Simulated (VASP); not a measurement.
These are PBEsol GGA, VASP's PBE PAW potentials (set 64) (plane waves; VASP 6.6.1) values and carry that method's errors. For the first row: Run with 400 eV cut-off, 17×17×9 Γ-centred mesh, tetrahedra with Blöchl corrections, potentials Mo_sv Ir.

| system | energy (eV/atom) |
|---|---|
| MoIr (space group P-6m2) | -11.0164 |
| Mo (bcc) | -11.7769 |
| Ir (fcc) | -9.8195 |

The MoIr cell is a model ordering of hcp, with Mo and Ir layers alternating along c; the known ordered phase of MoIr is the orthorhombic B19 type. The references are the elements' solids at the same level; no temperature or zero-point terms are added.   Spin-orbit coupling is left out, which shifts the total energies of heavy elements such as Ir; much of that shift cancels in the formation energy.

Task: What is the formation energy per atom of MoIr in this P-6m2 structure?

Result: The references average (1×(-11.7769) + 1×(-9.8195))/2 = -10.7982 eV, so the formation energy is -11.0164 − (-10.7982) = -0.218 eV/atom.
